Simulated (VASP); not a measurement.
**Puckered GeS monolayer in VASP**

How does puckered GeS monolayer behave as a surface?

Calculated with VASP 6.6.1; PBE with D3(BJ); plane waves and PAW (Ge, S).

### 1. The structure

The cell holds 4 atoms: 2 Ge and 2 S. Cell: a = 4.470 Å, b = 3.670 Å, c = 20.440 Å, α = 90.0°, β = 90.0°, γ = 90.0°. Vacuum lies along c.

### 2. Surface relaxation

The sheet's cell relaxes in its plane with the atoms, while the vacuum is kept.

INCAR reads:

```
SYSTEM = GeS
PREC = Normal
ENCUT = 400
EDIFF = 1E-05
NELM = 120
ISMEAR = -1
SIGMA = 0.05
LREAL = .FALSE.
ALGO = Fast
GGA = PE
IVDW = 12
NBANDS = 16
LORBIT = 11
LWAVE = .FALSE.
LCHARG = .FALSE.
KPAR = 2
IBRION = 2
NSW = 40
ISIF = 3
EDIFFG = -0.02
POTIM = 0.4
IDIPOL = 3
LDIPOL = .TRUE.
DIPOL = 0.5 0.5 0.5
LATTICE_CONSTRAINTS = .TRUE. .TRUE. .FALSE.
```

POSCAR reads:

```
GeS
1.0
    4.4700000000      0.0000000000      0.0000000000
    0.0000000000      3.6700000000      0.0000000000
    0.0000000000      0.0000000000     20.4400000000
Ge S
2 2
Direct
    0.0600000000      0.0000000000      0.4403131115
    0.5600000000      0.5000000000      0.5596868885
    0.4400000000      0.5000000000      0.4452054795
    0.9400000000      0.0000000000      0.5547945205
```

KPOINTS reads:

```
Automatic mesh
0
Gamma
8 8 1
0 0 0
```

Potentials, in the order of the species: Ge and S (PBE family, release 64).

Started as:

```bash
mpirun -np 2 vasp_std
```

The program printed:

```text
[banner, memory and clock lines left out]
running    2 mpi-ranks, on    1 nodes
 distrk:  each k-point on    1 cores,    2 groups
 distr:  one band on    1 cores,    1 groups

 POSCAR found type information on POSCAR GeS
 POSCAR found :  2 types and       4 ions
 LDA part: xc-table for (Slater+PW92), standard interpolation
 POSCAR, INCAR and KPOINTS ok, starting setup
 FFT: planning ... GRIDC
 FFT: planning ... GRID_SOFT
 FFT: planning ... GRID
 WAVECAR not read
 entering main loop
       N       E                     dE             d eps       ncg     rms          rms(c)
DAV:   1     0.124414634558E+03    0.12441E+03   -0.54034E+03   800   0.703E+02
DAV:   2     0.188325161280E+00   -0.12423E+03   -0.11876E+03  1224   0.142E+02
DAV:   3    -0.181584798033E+02   -0.18347E+02   -0.18175E+02  1120   0.647E+01
DAV:   4    -0.186547224758E+02   -0.49624E+00   -0.49440E+00  1072   0.131E+01
DAV:   5    -0.186673311351E+02   -0.12609E-01   -0.12600E-01  1104   0.207E+00    0.866E+00
RMM:   6    -0.181718748265E+02    0.49546E+00   -0.81305E-01   800   0.385E+00    0.566E+00
RMM:   7    -0.181594211383E+02    0.12454E-01   -0.34823E-01   800   0.273E+00    0.141E+00
RMM:   8    -0.181406508745E+02    0.18770E-01   -0.48639E-02   800   0.122E+00    0.181E-01
RMM:   9    -0.181393680044E+02    0.12829E-02   -0.44739E-03   832   0.476E-01    0.896E-02
RMM:  10    -0.181384693334E+02    0.89867E-03   -0.26757E-03   803   0.268E-01    0.782E-02
RMM:  11    -0.181385487193E+02   -0.79386E-04   -0.84397E-04   832   0.151E-01    0.683E-02
RMM:  12    -0.181390623524E+02   -0.51363E-03   -0.54670E-04   800   0.109E-01    0.482E-02
RMM:  13    -0.181393061268E+02   -0.24377E-03   -0.16142E-04   809   0.612E-02    0.342E-02
RMM:  14    -0.181396562060E+02   -0.35008E-03   -0.60793E-05   728   0.402E-02    0.697E-03
RMM:  15    -0.181397555115E+02   -0.99305E-04   -0.12719E-05   591   0.177E-02    0.361E-03
RMM:  16    -0.181398330511E+02   -0.77540E-04   -0.85304E-06   563   0.130E-02    0.296E-03
RMM:  17    -0.181398522615E+02   -0.19210E-04   -0.48375E-06   543   0.850E-03    0.344E-03
RMM:  18    -0.181398710368E+02   -0.18775E-04   -0.14288E-06   376   0.520E-03    0.523E-04
RMM:  19    -0.181398790794E+02   -0.80427E-05   -0.53621E-07   357   0.438E-03
   1 F= -.18994964E+02 E0= -.18994964E+02  d E =-.189950E+02
 curvature:   0.00 expect dE= 0.000E+00 dE for cont linesearch  0.000E+00
 trial: gam= 0.00000 g(F)=  0.296E-02 g(S)=  0.202E-01 ort = 0.000E+00 (trialstep = 0.100E+01)
 search vector abs. value=  0.232E-01
 bond charge predicted
       N       E                     dE             d eps       ncg     rms          rms(c)
DAV:   1    -0.181657237564E+02   -0.25853E-01   -0.77885E-01  1040   0.488E+00    0.104E+00
RMM:   2    -0.181447863227E+02    0.20937E-01   -0.44403E-02   800   0.118E+00    0.412E-01
RMM:   3    -0.181413736034E+02    0.34127E-02   -0.14580E-02   800   0.679E-01    0.130E-01
RMM:   4    -0.181409845853E+02    0.38902E-03   -0.15186E-03   806   0.270E-01    0.758E-02
RMM:   5    -0.181409236415E+02    0.60944E-04   -0.59510E-04   800   0.156E-01    0.310E-02
RMM:   6    -0.181409325283E+02   -0.88868E-05   -0.18934E-04   839   0.849E-02    0.220E-02
RMM:   7    -0.181409339849E+02   -0.14566E-05   -0.41879E-05   671   0.416E-02
   2 F= -.19008800E+02 E0= -.19008800E+02  d E =-.138360E-01
[... from here on, the cycles between the ionic steps are left out ...]
   3 F= -.19009172E+02 E0= -.19009172E+02  d E =-.142080E-01
   4 F= -.19009171E+02 E0= -.19009171E+02  d E =-.142074E-01
   5 F= -.19013653E+02 E0= -.19013653E+02  d E =-.448184E-02
   6 F= -.19020097E+02 E0= -.19020097E+02  d E =-.109253E-01
   7 F= -.19023013E+02 E0= -.19023013E+02  d E =-.291642E-02
   8 F= -.19024272E+02 E0= -.19024272E+02  d E =-.417514E-02
   9 F= -.19025936E+02 E0= -.19025936E+02  d E =-.166436E-02
  10 F= -.19026405E+02 E0= -.19026405E+02  d E =-.213343E-02
  11 F= -.19026410E+02 E0= -.19026410E+02  d E =-.213771E-02
  12 F= -.19026664E+02 E0= -.19026664E+02  d E =-.253993E-03
 ZBRENT: can't locate minimum, use default step
 trial-energy change:   -0.000254  1 .order   -0.000249   -0.000272   -0.000226
 step:   3.9042(harm=  5.7951)  dis= 0.00701  next Energy=   -19.027217 (dE=-0.808E-03)
 bond charge predicted
       N       E                     dE             d eps       ncg     rms          rms(c)
DAV:   1    -0.181456750325E+02   -0.13443E-03   -0.78483E-02   848   0.148E+00    0.158E-01
RMM:   2    -0.181454137029E+02    0.26133E-03   -0.20869E-03   800   0.296E-01    0.774E-02
RMM:   3    -0.181452771469E+02    0.13656E-03   -0.45746E-04   800   0.133E-01    0.297E-02
RMM:   4    -0.181452766116E+02    0.53531E-06   -0.11599E-04   812   0.667E-02    0.192E-02
RMM:   5    -0.181452804159E+02   -0.38044E-05   -0.20747E-05   577   0.304E-02
  13 F= -.19027060E+02 E0= -.19027060E+02  d E =-.650164E-03
 curvature:  -4.04 expect dE=-0.150E-03 dE for cont linesearch -0.251E-04
 trial: gam=-0.02223 g(F)=  0.333E-04 g(S)=  0.380E-05 ort = 0.534E-04 (trialstep = 0.156E+01)
 search vector abs. value=  0.350E-04
 reached required accuracy - stopping structural energy minimisation
```

Wall time 76 s (2 MPI ranks of Intel Xeon Platinum 8559C (Emerald Rapids), shared host); peak memory 0.52 GiB.

The logs omit lines about the potential files and the build; timing stands in the text.

OUTCAR, selected parts (step 2):

```text
ion  position               nearest neighbor table
   1  0.060  0.000  0.440-   4 2.40   3 2.50   3 2.50
   2  0.560  0.500  0.560-   3 2.40   4 2.50   4 2.50
   3  0.440  0.500  0.445-   2 2.40   1 2.50   1 2.50
   4  0.940  0.000  0.555-   1 2.40   2 2.50   2 2.50

  LATTYP: Found a simple orthorhombic cell.
 ALAT       =     3.6700000000
 B/A-ratio  =     1.2179836512
 C/A-ratio  =     5.5694822888

 Subroutine GETGRP returns: Found  4 space group operations
 (whereof  2 operations were pure point group operations)

The static configuration has the point symmetry C_1h.
 The point group associated with its full space group is C_2v.

 Found     25 irreducible k-points:

   k-points           NKPTS =     25   k-points in BZ     NKDIM =     25   number of bands    NBANDS=     16

   dimension x,y,z NGX =    24 NGY =   18 NGZ =  100
   dimension x,y,z NGXF=    48 NGYF=   36 NGZF=  200

   ENCUT  =  400.0 eV  29.40 Ry    5.42 a.u.   7.29  5.98 33.33*2*pi/ulx,y,z

   NELECT =      20.0000    total number of electrons

 k-points in reciprocal lattice and weights: Automatic mesh
   0.00000000  0.00000000  0.00000000       0.016
   0.12500000  0.00000000  0.00000000       0.031
   0.25000000  0.00000000  0.00000000       0.031
   0.37500000  0.00000000  0.00000000       0.031
   0.50000000  0.00000000  0.00000000       0.016
   0.00000000  0.12500000  0.00000000       0.031
   0.12500000  0.12500000  0.00000000       0.062
   0.25000000  0.12500000  0.00000000       0.062
   0.37500000  0.12500000  0.00000000       0.062
[...]
0.37500000  0.50000000  0.00000000       0.031
   0.50000000  0.50000000  0.00000000       0.016

 Edisp (eV)   -0.88112

 dipolmoment           0.000000      0.000000     -0.000000 electrons x Angstroem

 average (electrostatic) potential at core
       1 -39.0111       2 -39.0111       3 -93.8633       4 -93.8633

 E-fermi :  -1.7594

 k-point     1 :       0.0000    0.0000    0.0000
  band No.  band energies     occupation
    ...
      6      -6.1686      2.00000
      7      -5.6981      2.00000
      8      -4.3008      2.00000
      9      -4.2566      2.00000
     10      -2.7163      2.00000
     11      -0.8928      0.00000
     12       0.3469      0.00000
     13       1.0540      0.00000
     14       1.7039      0.00000
     15       1.9203      0.00000
    ...

 k-point     2 :       0.1250    0.0000    0.0000
  band No.  band energies     occupation
    ...
      6      -5.8691      2.00000
      7      -5.6151      2.00000
      8      -4.2473      2.00000
      9      -3.8930      2.00000
     10      -2.9107      2.00000
     11      -0.7462      0.00000
     12       0.4725      0.00000
     13       0.6863      0.00000
     14       1.5891      0.00000
     15       1.8222      0.00000
    ...

 k-point     3 :       0.2500    0.0000    0.0000
  band No.  band energies     occupation
    ...
      6      -5.3789      2.00000
      7      -5.2273      2.00000
      8      -4.2576      2.00000
      9      -3.3421      2.00000
     10      -3.0767      2.00000
     11      -0.3642      0.00000
     12      -0.1269      0.00000
     13       0.6445      0.00000
     14       1.0004      0.00000
     15       2.0966      0.00000
    ...

 Edisp (eV)   -0.88178

  Total      -0.01911    -0.00536     0.01618     0.00000     0.00000     0.00000
  in kB      -0.09490    -0.02661     0.08033     0.00000     0.00000     0.00000
  external pressure =       -0.01 kB  Pullay stress =        0.00 kB

  energy-cutoff  :      400.00
  volume of cell :      322.67
      direct lattice vectors                 reciprocal lattice vectors
     4.259451995  0.000000000  0.000000000     0.234771985  0.000000000  0.000000000
     0.000000000  3.706155804  0.000000000     0.000000000  0.269821360  0.000000000
     0.000000000  0.000000000 20.440000000     0.000000000  0.000000000  0.048923679

 POSITION                                       TOTAL-FORCE (eV/Angst)
 -----------------------------------------------------------------------------------
      0.23813      0.00000      8.94374        -0.012445      0.000000     -0.005848
      2.36786      1.85308     11.49626        -0.012445      0.000000      0.005848
      1.89160      1.85308      9.13033         0.012445      0.000000     -0.009377
      4.02132      0.00000     11.30967         0.012445      0.000000      0.009377
 -----------------------------------------------------------------------------------
    total drift:                                0.001270     -0.000000     -0.000000

  FREE ENERGIE OF THE ION-ELECTRON SYSTEM (eV)
  ---------------------------------------------------
  free  energy   TOTEN  =       -19.0270598028 eV

  energy  without entropy=      -19.0270597853  energy(sigma->0) =      -19.02705979

 reached required accuracy - stopping structural energy minimisation

 vacuum level on the upper side and lower side of the slab         2.288         2.288

 total charge
# of ion       s       p       d       tot
------------------------------------------
    1        1.321   0.784   0.066   2.170
    2        1.321   0.784   0.066   2.170
    3        1.353   2.340   0.000   3.693
    4        1.353   2.340   0.000   3.693
--------------------------------------------------
tot          5.349   6.248   0.131  11.728

[... 3 further parts left out ...]
```

CONTCAR:

```
GeS
   1.00000000000000
     4.2594519950786083    0.0000000000000000    0.0000000000000000
     0.0000000000000000    3.7061558039877580    0.0000000000000000
     0.0000000000000000    0.0000000000000000   20.4400000000000013
  Ge              S
     2     2
Direct
     0.0559060576009054    0.0000000000000000    0.4375605202620174
     0.5559060576009055    0.5000000000000000    0.5624394797379827
     0.4440939423990946    0.5000000000000000    0.4466891669040676
     0.9440939423990945    0.0000000000000000    0.5533108330959325
```

The gap is read on the k-mesh alone, so it is an upper bound where the band edges lie off the mesh. The data set Ge keeps the semicore shell frozen, which is cheaper and a little less accurate. The run keeps the 4 symmetry operations of its start, so it cannot find a distortion of lower symmetry.

The steps of the relaxation:

```
step  energy less that of the first step (eV)  largest force (eV/Å)  pressure (GPa)  volume (Å³)
   1                                   0.0000                0.1655           -0.28       335.32
   2                                  -0.0138                0.1958            0.05       328.93
   3                                  -0.0142                0.2129            0.09       327.93
   4                                  -0.0142                0.2201            0.12       327.47
   5                                  -0.0187                0.1622            0.07       326.61
   6                                  -0.0251                0.1314           -0.02       324.01
   7                                  -0.0280                0.0840           -0.08       324.71
   8                                  -0.0293                0.0550           -0.14       325.49
   9                                  -0.0310                0.0163           -0.05       324.28
  10                                  -0.0314                0.0478            0.03       323.15
  11                                  -0.0314                0.0448            0.04       323.23
  12                                  -0.0317                0.0354            0.02       323.09
  13                                  -0.0321                0.0156            0.00       322.67
```

```
cell as run  before  after  change
      a (Å)   4.470  4.259  -4.7 %
      b (Å)   3.670  3.706  +1.0 %
```

The atoms that moved most (Å, along periodic axes as changes of fractional coordinates times the final cell, across vacuum about the mean position):

```
atom      dx     dy      dz  length
 Ge1  -0.017  0.000  -0.056   0.059
 Ge2  -0.017  0.000   0.056   0.059
  S3   0.017  0.000   0.030   0.035
  S4   0.017  0.000  -0.030   0.035
```

The relaxed structure:

```cif
data_structure
_symmetry_space_group_name_H-M 'P 1'
_symmetry_Int_Tables_number 1
_cell_length_a 4.2595
_cell_length_b 3.7062
_cell_length_c 20.4400
_cell_angle_alpha 90.000
_cell_angle_beta 90.000
_cell_angle_gamma 90.000
_cell_volume 322.67
loop_
_atom_site_label
_atom_site_type_symbol
_atom_site_fract_x
_atom_site_fract_y
_atom_site_fract_z
_atom_site_occupancy
Ge1 Ge 0.05591 0.00000 0.43756 1
Ge2 Ge 0.55591 0.50000 0.56244 1
S3 S 0.44409 0.50000 0.44669 1
S4 S 0.94409 0.00000 0.55331 1
```

This step gave:

```yaml
electronic_cycles: 79
electrons: 20
free_energy_toten: -19.03 eV
fermi_energy: -1.759 eV
labelled_metallic_from_the_levels_on_this_mesh: no
dipole_moment: 0, 0, 0 e·Å
gap_on_the_k_mesh: 1.569 eV
least_direct_gap_on_the_k_mesh: 1.823 eV
```

The run ended after 13 ionic steps, 0.032 eV below its first step, once forces and stress met EDIFFG = -0.02.

An edge in the plane moved by 5 %, while the plane waves stayed those of the start. The cell reached is therefore not relaxed on a basis of its own, and a second relaxation, which would tell, was not made.

Only the dipole across the slab is computed (IDIPOL = 3); zeros along the plane are no results.

(Part 1 of 3 ends here.)

[Lines on the potential files, build, host, timing and source positions are cut from VASP's logs without a mark.]

[Logs are printed without paths, hosts, clocks, repeated set-up lines and the standing remarks that a program may print on its own settings, such as how far it seeks lower states.]

[Hosts, paths, dates, database ids (printed as entryN), source tags and the programs' standing remarks are cut or masked in the printed files.]

[In band tables of VASP the shares of atoms and orbitals are scaled to a sum of 1 inside the atoms' spheres.]

[Runs that stopped without an error message from VASP are left out.]
